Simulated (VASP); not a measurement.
Computed with RPBE GGA, VASP's PBE PAW potentials (set 64) (plane waves; VASP).

Input for VASP

KPOINTS:
```
Automatic
0
G
6 6 3
0 0 0
```

### POSCAR
```
SnSe2
1.0
  1.9650907410  -3.4036372355   0.0000000000
  1.9650907410   3.4036372355   0.0000000000
  0.0000000000   0.0000000000   7.8167923948
Sn Se
1 2
direct
  1.0000000000   0.0000000000   0.0000000000
  0.3333330000   0.6666670000   0.2029491577
  0.6666670000   0.3333330000   0.7970508423
```

INCAR:
```
ALGO = Normal
EDIFF = 1E-6
EDIFFG = -0.02
ENCUT = 520
GGA = RP
IBRION = 2
ISIF = 3
ISMEAR = 0
LASPH = .TRUE.
LCHARG = .FALSE.
LMAXMIX = 4
LREAL = .FALSE.
LWAVE = .FALSE.
NELM = 100
NSW = 60
PREC = Accurate
SIGMA = 0.05
SYSTEM = SnSe2
```

POTCAR, in this order: Sn_d Se (PBE.64 set). Program: vasp_std.

Without a dispersion term in the relaxation, distances and binding between the weakly bound layers, chains or molecules are unreliable, and so is what depends on them.

Task: Estimate the energy per atom (σ→0).

Result: 
```json
{
  "energy per atom (σ→0)": "-3.658 eV/atom"
}
```

OSZICAR:
```
...
DAV:   7    -0.109737982329E+02    0.35886E-06   -0.83037E-07   524   0.847E-03
   3 F= -.10973798E+02 E0= -.10973798E+02  d E =-.108387E-02
       N       E                     dE             d eps       ncg     rms          rms(c)
DAV:   1    -0.109739660945E+02   -0.16750E-03   -0.75382E-03   702   0.935E-01    0.730E-02
DAV:   2    -0.109738813083E+02    0.84786E-04   -0.45471E-04   647   0.258E-01    0.359E-02
DAV:   3    -0.109738462269E+02    0.35081E-04   -0.88944E-05   722   0.124E-01    0.113E-02
DAV:   4    -0.109738456230E+02    0.60386E-06   -0.99006E-06   753   0.301E-02
   4 F= -.10973846E+02 E0= -.10973846E+02  d E =-.473901E-04
```

The compound is SnSe2 in the 1T layered structure. This run relaxes it. Symmetry was kept, so distortions that lower it aren't found. The start is the result of an earlier pass.
